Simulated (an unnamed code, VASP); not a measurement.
GaF: VASP beside the unnamed code

```
Ga F
1.0
     0.00000    2.57696    2.57696
     2.57696    0.00000    2.57696
     2.57696    2.57696    0.00000
Ga F
1 1
Direct
  0.25000 0.25000 0.25000
  0.00000 0.00000 0.00000
```

The cell was built by a generator and needn't be a form met in nature.

Alike in both runs: task relaxation of cell and atoms; functional PBE0; k mesh 5 × 5 × 5; occupations fermi-dirac, width 0.05 eV; no spin polarisation.

|  | VASP | unnamed code |
| --- | --- | --- |
| version | VASP 6.6.1 | unnamed code |
| potentials or method | VASP PAW PBE potentials, release 64 (Ga_d, F) | unnamed-code PAW |
| plane-wave cutoff (eV) | 600 | 420 |
| valence electrons in the cell | 20 | 20 |

VASP gave:

| Item | Value |
| --- | --- |
| gap on the k mesh at the Fermi level, each at its own relaxed structure (eV) | 4.22 |
| relaxed volume (Å³/atom) | 22.73 |
| relaxed cell length with the largest relative difference (Å) | 4.006 |
| energy change over the relaxation (meV/atom) | -197 |

Problem. Which values does the unnamed code return?

Solution. gap on the k mesh at the Fermi level, each at its own relaxed structure (eV): 4.24; relaxed volume (Å³/atom): 22.83; relaxed cell length with the largest relative difference (Å): 4.012; energy change over the relaxation (meV/atom): -198.

Caveats: the k mesh is coarse (spacing up to 0.42 Å⁻¹), so the values aren't converged, least of all with exact exchange; the volume moved by over 15 %; the PAW data sets were made with another functional, which shifts forces and pressure a little (VASP); an odd mesh through Γ misses points on the zone boundary, where band edges often lie (VASP); odd divisions of the mesh miss points on the zone boundary, where band edges often lie, so the gap on the mesh can be too wide (unnamed code); the plane-wave basis is chosen anew once the cell has moved, so the energies of steps on either side of that aren't comparable (unnamed code); the PAW data sets come from PBE, with cores solved anew for the run's functional, which leaves a small shift of forces and pressure (unnamed code).

Cost of the runs:

- unnamed code: 81 s of wall time on 1 NVIDIA H100 GPU, with 2 threads of an AMD EPYC 7R13 (Zen 3).

Each run was timed once on a host shared with other jobs, which can slow it. The unnamed code's time covers its whole relaxation, of 11 steps. The unnamed code was a development build. These times show the scale of the cost.
